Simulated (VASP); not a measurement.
```
Hf32FO63
1.0
   10.12538     0.00000     0.00000
    0.00000    10.12538     0.00000
    0.00000     0.00000    10.12538
Hf O F
32 63 1
Direct
  0.49754   0.99799   0.99898
  0.75207   0.25033   0.99771
  0.75022   0.99866   0.25108
  0.99953   0.99668   0.99767
  0.24991   0.24917   0.00177
  0.49863   0.50126   0.00085
  0.75137   0.74810   0.00075
  0.25147   0.99805   0.25176
  0.50703   0.24218   0.23743
  0.74786   0.49863   0.25302
  0.49985   0.00393   0.50165
  0.74872   0.25005   0.49634
  0.74900   0.99937   0.75041
  0.00029   0.49895   0.99720
  0.25093   0.74913   0.99678
  0.00324   0.24898   0.24834
  0.23775   0.50987   0.24343
  0.50003   0.74551   0.24860
  0.99829   0.99916   0.50051
  0.24129   0.23898   0.50705
  0.50934   0.50610   0.50915
  0.75110   0.75327   0.50033
  0.24873   0.99731   0.75191
  0.49694   0.24980   0.74835
  0.75158   0.49951   0.75323
  0.99645   0.75326   0.24728
  0.99986   0.49959   0.49897
  0.25361   0.74831   0.49646
  0.99806   0.24987   0.75085
  0.24969   0.49741   0.74560
  0.50111   0.75183   0.75142
  0.00073   0.75245   0.75212
  0.63282   0.11385   0.11372
  0.87239   0.37043   0.37022
  0.87364   0.37849   0.12062
  0.12371   0.63375   0.36445
  0.87515   0.11995   0.37887
  0.12600   0.36260   0.63147
  0.13495   0.13006   0.13083
  0.37359   0.38115   0.12553
  0.62630   0.63003   0.37525
  0.61497   0.60932   0.12693
  0.87513   0.87180   0.37108
  0.87319   0.87923   0.12101
  0.12245   0.12827   0.37808
  0.37462   0.12614   0.37907
  0.62711   0.37557   0.63209
  0.61865   0.37934   0.37953
  0.88109   0.62762   0.62954
  0.87526   0.62121   0.38024
  0.12720   0.86327   0.62873
  0.61522   0.12765   0.61024
  0.87607   0.37054   0.87101
  0.87744   0.37954   0.62198
  0.12792   0.62814   0.86242
  0.87357   0.11944   0.87983
  0.12266   0.37935   0.12971
  0.11848   0.62733   0.11545
  0.37749   0.86898   0.36967
  0.37535   0.88081   0.12034
  0.62637   0.12941   0.36115
  0.13187   0.38053   0.37951
  0.38211   0.63182   0.63205
  0.37377   0.61402   0.38207
  0.62322   0.87713   0.62972
  0.62605   0.87971   0.38146
  0.86774   0.13010   0.62900
  0.12023   0.11339   0.62667
  0.37442   0.36886   0.86623
  0.37571   0.38076   0.61222
  0.62435   0.62951   0.87608
  0.63104   0.62644   0.62698
  0.87612   0.87149   0.87221
  0.87447   0.87902   0.62269
  0.12484   0.12860   0.87786
  0.37473   0.11873   0.88096
  0.62703   0.36334   0.12854
  0.62556   0.38110   0.87955
  0.86726   0.62839   0.13282
  0.87548   0.62190   0.88024
  0.12456   0.87653   0.12951
  0.12663   0.88148   0.37889
  0.36763   0.13079   0.63280
  0.13267   0.61123   0.61049
  0.37565   0.87024   0.87002
  0.37549   0.88165   0.62010
  0.62325   0.13213   0.86160
  0.12499   0.37905   0.87966
  0.36699   0.63272   0.13285
  0.37631   0.61965   0.88082
  0.62384   0.86113   0.13225
  0.62731   0.88034   0.88014
  0.88365   0.12937   0.13052
  0.12517   0.87877   0.87862
  0.38468   0.12846   0.12807
  0.37531   0.37196   0.36921
```

These are PBE GGA, VASP's PBE PAW potentials (set 64) (plane waves; VASP) values and carry that method's errors. Numerical set-up: PREC = Normal, LREAL = Auto, ISYM = 0, EDIFF = 1E-5, 400 eV cut-off, 1×1×1 Γ-centred mesh, Gaussian smearing of 0.050 eV, potentials Hf O F. Starting moments (MAGMOM): 96*0.0104. The cell's moment is fixed (NUPDOWN = 1).

The supercell is sampled at Γ alone, which is coarse: total energies, pressure and levels can be off, energies of defects by several tenths of an eV.

Task: The ions are relaxed. Predict the relaxed structure.

Result: 
```
Hf32FO63
1.0
   10.12538     0.00000     0.00000
    0.00000    10.12538     0.00000
    0.00000     0.00000    10.12538
Hf O F
32 63 1
Cartesian
  5.04388   0.01329   0.01311
  7.61817   2.54496  10.11719
  7.62022  10.11229   2.54654
  0.02624   0.02091   0.02088
  2.54934   2.53885  10.12136
  5.06314   5.06233  10.10328
  7.58918   7.61100   0.00827
  2.54945  10.11921   2.53888
  5.17880   2.45897   2.46728
  7.58079   5.08247   2.53530
  5.06476  10.10147   5.06317
  7.58174   2.53430   5.08473
  7.59069   0.00787   7.61323
 10.12139   5.02971  10.09835
  2.53569   7.60048  10.10404
 10.11073   2.54742   2.55155
  2.44774   5.12381   2.45482
  5.08346   7.56883   2.51915
 10.12312  10.09634   5.03219
  2.45008   2.45491   5.12579
  5.12914   5.13274   5.13272
  7.62402   7.61206   5.08692
  2.53483  10.10368   7.60190
  5.08360   2.51847   7.56953
  7.62436   5.08607   7.61385
 10.11211   7.60806   2.50398
  0.00004   5.06346   5.06333
  2.54303   7.56360   5.05119
 10.11263   2.50544   7.60932
  2.54303   5.05076   7.56447
  5.08070   7.61542   7.61612
  0.01087   7.61405   7.61472
  6.34552   1.13463   1.13547
  8.74984   3.64315   3.64266
  8.83802   3.96366   1.12559
  1.29583   6.50305   3.61177
  8.84151   1.12668   3.96767
  1.29770   3.61339   6.50473
  1.31490   1.12554   1.12539
  3.77076   3.97154   1.10301
  6.35589   6.46856   3.69568
  6.30979   6.18304   1.14338
  8.84611   8.72050   3.65521
  8.84802   9.01847   1.11561
  1.29927   1.41133   3.64771
  3.77707   1.10686   3.97212
  6.35776   3.69749   6.47443
  6.19389   3.89778   3.90540
  8.87129   6.48522   6.48806
  8.82150   6.17798   3.95810
  1.32438   8.67408   6.47662
  6.30991   1.14559   6.18221
  8.84550   3.65596   8.72063
  8.82318   3.95575   6.17769
  1.32570   6.47410   8.67224
  8.84660   1.11698   9.02336
  1.29474   3.64774   1.41355
  1.25421   6.19425   1.08711
  3.77859   8.65591   3.64793
  3.77319   9.01808   1.11597
  6.40247   1.38649   3.64820
  1.29266   3.94681   3.94913
  3.82311   6.46739   6.47026
  3.74695   6.03415   3.92559
  6.37656   8.73219   6.50048
  6.38198   9.00070   3.96684
  8.77189   1.44023   6.50233
  1.25501   1.08898   6.19378
  3.77845   3.64919   8.65409
  3.74919   3.92247   6.03283
  6.37736   6.49791   8.72984
  6.41554   6.22372   6.22223
  8.79930   8.70643   8.70526
  8.83755   9.02703   6.18716
  1.31215   1.41280   8.71249
  3.77230   1.11747   9.02073
  6.39778   3.64719   1.39373
  6.38209   3.96447   9.00639
  8.77112   6.49755   1.44258
  8.83870   6.18872   9.02999
  1.31353   8.71266   1.41601
  1.32624   9.01130   3.95441
  3.71549   1.41344   6.51741
  1.35098   6.13666   6.13524
  3.75068   8.71287   8.71165
  3.77315   9.00012   6.18093
  6.38306   1.43846   8.71087
  1.32527   3.95189   9.01315
  3.71457   6.51525   1.41665
  3.77406   6.18264   9.00253
  6.38439   8.71062   1.44152
  6.34273   9.02833   9.03160
  8.81632   1.42788   1.43256
  1.27470   9.00631   9.00931
  3.76528   1.42558   1.42781
  3.62497   3.49816   3.49558
``` The cell ends with 1.00 μB, on the first 30 sites 0.03 0.03 0.03 0.02 0.03 0.02 0.02 0.03 0.03 0.02 0.02 0.02 0.02 0.02 0.02 0.04 0.02 0.03 0.02 0.02 0.01 0.02 0.02 0.03 0.02 0.03 0.03 0.02 0.03 0.02 μB.

Task: How much energy does the relaxation gain?

Result: The energy (σ→0) changes by -27.2 meV/atom, in 70 ionic steps.

The cell is a supercell with a defect, built from HfO2 (fluorite, the high-temperature cubic form, which is unstable at 0 K; the monoclinic form is the stable one): F_O. The cell's shape and volume are held fixed. Oxygens throughout the cell, not only those near the fluorine, move off their fluorite sites, so the energy gained includes the unstable host's own distortion and isn't the defect's relaxation energy alone. Other small starting displacements can lead to a differently oriented or different distortion.
